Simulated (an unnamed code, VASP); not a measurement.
**Cross-check of HfS2 between VASP and the unnamed code**

One calculation is typed for both programs; each brings its own data sets. How far apart do they land? The cell is taken from a series of runs on this material, whose earlier steps may have relaxed, scaled, displaced or heated it; both programs get it as it stands.

Calculated with the unnamed code; plane waves, with VASP 6.6.1 beside it; PBE.

## (1) Starting point

The cell holds 3 atoms: 1 Hf and 2 S. Its edges and angles: a = 3.542 Å, b = 3.542 Å, c = 29.504 Å, α = 90.0°, β = 90.0°, γ = 120.0°. Vacuum lies along c.

## (2) the unnamed code: zone-centre phonons, PBE, pair 1

The unnamed code runs on its PAW soft_1 files.

Second derivatives magnify differences that forces hide, and they need a tight electronic threshold.

input.yaml

```yaml
crystal:
  lattice:
    - [3.5423704303, 0.0, 0.0]
    - [-1.7711852151, 3.0677827822, 0.0]
    - [0.0, 0.0, 29.504]
  atoms:
    - { symbol: Hf, position: [0.0, 0.0, 0.3389370933] }
    - { symbol: S, position: [0.3333333333, 0.6666666667, 0.3896024562] }
    - { symbol: S, position: [0.6666666667, 0.3333333333, 0.2882717304] }
  periodic: [true, true, false]
kpoints:
  mp_grid: { grid: [9, 9, 1] }
hamiltonian:
  xc: pbe
  pseudopotentials: { kind: paw, paw: { folder: soft_1 } }
scf:
  occupations: { method: fixed }
output:
  eigenvalues: true
phonons:
  method: dfpt
```

Run with:

```bash
$ dft run input.yaml --threads 4 --pin off --max-ram 16384MiB --backend cpu --events-out ev --progress --plain --runs-dir out
```

Numbers of over 12 decimals in the logs are rounded to 6 here.

Output:

```text
Warning: crystal.symmetry: narrowed to the stabiliser of the run's FFT grids — unitary ops 12 → 6. A phonons.method: dfpt run fills in the rows of the dynamical matrix that it does not solve by its symmetry operations, which is exact only for operations that map its FFT grids onto themselves: filled in by any other, the frequencies could depend on the order in which like atoms are typed, or, by more than the grids' own error, on where the crystal sits among the grids' points. Excluded: 6 operations. The run can therefore solve more perturbations, solve them on more k-points, or both, and cost more. [rest of the remark cut]
Engine: dft, aarch64-unknown-linux-gnu
Pseudopotentials: kind: paw
Pseudopotential: Hf, paw, valence charge 26, recommended cutoff 420 eV (normal), soft_1/Hf.paw
Pseudopotential: S, paw, valence charge 6, recommended cutoff 420 eV (normal), soft_1/S.paw
Functional definition: PBE
  parameter kappa = 0.804
  parameter beta = 0.066725
  exchange = pbe_x(kappa = kappa, mu = beta*pi^2/3)
  correlation = pbe_c(beta = beta)
Crystal: 3 atoms, lattice volume = 320.627 Å³
Basis set: ecut = 420 eV, 6213 PW (Γ), exchange–correlation on 48×48×400 points (8 copies of the dense FFT grid, shifted against one another)
Bands: 23, of which v1, the nominal top of the filled ones, is band 19 counted from 1 (18 counted from 0)
Symmetry: 12 space group operations
k-points: 25 of 81 (irreducible under 2 space group operations, time reversal used)
Non-local potential: Hf, projectors of the file, l = 0: 3, l = 1: 2, l = 2: 2, l = 3: 3
Non-local potential: S, projectors of the file, l = 0: 2, l = 1: 2, l = 2: 1
PAW form: soft (Blöchl's): semilocal exchange-correlation on the pseudo side does not see the compensation charge
PAW one-centre angular grid: Hf, 590 points (default); XC on 64 Gauss nodes
PAW one-centre angular grid: S, 110 points (default); XC on 64 Gauss nodes
Initial density: superposition of atomic densities (neutral atoms: chi_scale 0, normalization atom)
Initial wavefunctions: pseudopotential atomic-orbital guess
Functional: x = pbe(κ = 0.804, μ = 0.219515), c = pbe(β = 0.066725)
SCF iter   1: F=—  HF=-17531.816304 eV  |F-HF|=—  |Δ(HF+E_count)|=         —  Δρ=2.36e-2  dr2=2.77e0  ethr=3.10e-3  ⟨swp⟩=7.4  Hψ=3379  notcnv=0  defer=40
preconditioner: auto → none  [insulator: Δε(μ)=1.828 eV  Ē_g=11.571 eV  n_scr=16 (ndim 8)  ℏωp=11.4 eV  f_vac=0.770  ε∞_Penn≈2.0]
SCF iter   2: F=—  HF=-17531.163422 eV  |F-HF|=—  |Δ(HF+E_count)|=   6.53e-1  Δρ=1.21e-2  dr2=9.33e-1  ethr=3.10e-3  ⟨swp⟩=4.3  Hψ=1607  notcnv=0  defer=44
SCF iter   3: F=—  HF=-17531.040154 eV  |F-HF|=—  |Δ(HF+E_count)|=   1.23e-1  Δρ=6.62e-3  dr2=3.35e-1  ethr=2.45e-3  ⟨swp⟩=4.6  Hψ=1425  notcnv=0  defer=46
SCF iter   4: F=—  HF=-17530.985219 eV  |F-HF|=—  |Δ(HF+E_count)|=   5.49e-2  Δρ=3.37e-3  dr2=4.35e-2  ethr=8.82e-4  ⟨swp⟩=3.0  Hψ=1076  notcnv=0  defer=48
SCF iter   5: F=—  HF=-17530.983492 eV  |F-HF|=—  |Δ(HF+E_count)|=   1.73e-3  Δρ=1.01e-3  dr2=1.84e-3  ethr=1.15e-4  ⟨swp⟩=4.2  Hψ=1390  notcnv=0  defer=49
SCF iter   6: F=—  HF=-17530.982867 eV  |F-HF|=—  |Δ(HF+E_count)|=   6.24e-4  Δρ=3.00e-4  dr2=3.84e-4  ethr=4.85e-6  ⟨swp⟩=3.3  Hψ=1475  notcnv=0  defer=49
SCF iter   7: F=—  HF=-17530.982805 eV  |F-HF|=—  |Δ(HF+E_count)|=   6.26e-5  Δρ=3.41e-5  dr2=3.44e-6  ethr=1.01e-6  ⟨swp⟩=3.5  Hψ=1296  notcnv=0  defer=49
SCF iter   8: F=—  HF=-17530.982775 eV  |F-HF|=—  |Δ(HF+E_count)|=   2.96e-5  Δρ=8.60e-6  dr2=1.89e-7  ethr=9.04e-9  ⟨swp⟩=4.0  Hψ=1487  notcnv=0  defer=49
SCF iter   9: F=—  HF=-17530.982775 eV  |F-HF|=—  |Δ(HF+E_count)|=   6.43e-8  Δρ=3.85e-6  dr2=9.66e-8  ethr=4.97e-10  ⟨swp⟩=2.8  Hψ=1298  notcnv=0  defer=49
SCF iter  10: F=—  HF=-17530.982775 eV  |F-HF|=—  |Δ(HF+E_count)|=   2.01e-8  Δρ=5.50e-7  dr2=6.46e-10  ethr=2.54e-10  ⟨swp⟩=3.1  Hψ=1017  notcnv=0  defer=49
SCF iter  11: F=-17530.982775 eV  HF=-17530.982775 eV  |F-HF|=7.28e-12  |Δ(HF+E_count)|=  3.35e-10  Δρ=1.46e-7  dr2=4.85e-11  ethr=1.00e-12  ⟨swp⟩=23.4  Hψ=7468  notcnv=0
SCF 1 converged in 11 iterations: F = -17530.982775 eV  dr2 = 4.85e-11
  greatest PAW one-centre occupation: 0.999 electrons in one spin orbital (limit 2), on the Hf atom at site 0 (counted from 0), in its partial waves of l = 0
DFPT response loops at Γ: preconditioner auto → none (the input reference at scf.mixing.eps_inf says where Resta's filter doesn't serve); β = 0.50; Broyden in place of MSR1
SCF converged after 11 iterations
Free energy (F): -17530.982775 eV
Harris-Foulkes:  -17530.982775 eV  (|F-HF|=7.28e-12)
Internal energy: -17530.982775 eV  (E = F + TS)
E sigma→0 (E₀):  -17530.982775 eV
Fermi energy:    -6.146229 eV
--- Per-component energies (eV) ---
  E_band       = -785.621199
  E_kinetic    = 617.661685
  E_local      = -82786.672659  (includes V_loc(G=0)·N_el)
  E_nonlocal   = 130.241843
  E_hartree    = 40876.454698
  E_xc         = -444.380893
  E_vxc        = -420.181365  (∫ρ·V_xc dr)
  E_paw        = -8915.161899  (= ΣΔE_a)
  E_vpaw       = -79.580675  (= ΣTr[D̂ρ^β])
  E_aug_tail   = 0.000073  (compensation charges beyond the density's cutoff)
  E_ewald      = 32990.874376
  E_smearing   = -0.000000  (= −TS)
  E_closure    = -0.000000  (closes the sum)
  Σ components = -17530.982775   (vs F -17530.982775, Δ=0.00e0)
--- Band table (eV; the first three rows and the last of 25) ---
  k-point 0: bands = [... 15 lower, -8.7433, -7.3554, -6.1462, -6.1462, -4.1402, -4.1402, -3.6495, -0.9021]
  k-point 1: bands = [... 15 lower, -8.6727, -7.0480, -7.0403, -6.4965, -4.1927, -3.7031, -3.3569, -1.1741]
  k-point 2: bands = [... 15 lower, -8.5506, -8.4935, -6.9936, -6.9085, -4.6049, -2.9694, -2.8017, -1.2795]
  k-point 24: bands = [... 15 lower, -8.8810, -8.5746, -8.4071, -7.3871, -3.7131, -3.4465, -1.7087, -1.0523]
--- Phonons (Γ-DFPT): 6 representative perturbations + reference, on 25 of 81 k-points (Σ response iterations 30) ---
  ASR residual: 1.215e-4 → 0.000e0 eV/Å²; symmetrization residual: 6.818e-6 eV/Å²
  The last average, over the group as it would stand without the narrowing to the FFT grids, took up to 7.322e-7 eV/Å² of the zone centre's force constants
  ASR residual per site (eV/Å²): 1.22e-4 6.08e-5 5.71e-5
  Γ frequencies (cm⁻¹): 0.00 0.00 0.00 145.13 145.13 251.31 251.31 330.44 333.44
  non-analytic LO–TO correction: not included (Born effective charges unavailable; polar crystals: no LO–TO splitting at Γ)
```

It took 33 s on 4 threads of Arm Neoverse V2, shared host; peak memory 1.1 GiB.

In the SCF lines HF is the Harris–Foulkes energy and dr2 the Hartree energy of the density residual, in eV; the loop may stop once dr2 is under the threshold and the program's other checks hold. Hψ counts applications of the Hamiltonian.

(Part 1 of 3 ends here.)

[Lines on the potential files, build, host, timing and source positions are cut from VASP's logs without a mark.]

[Logs are printed without paths, hosts, clocks, repeated set-up lines and the standing remarks that a program may print on its own settings, such as how far it seeks lower states.]

[Hosts, paths, dates, database ids (printed as entryN), source tags and the programs' standing remarks are cut or masked in the printed files.]

[VASP runs that did not converge can be left out without a line of their own.]
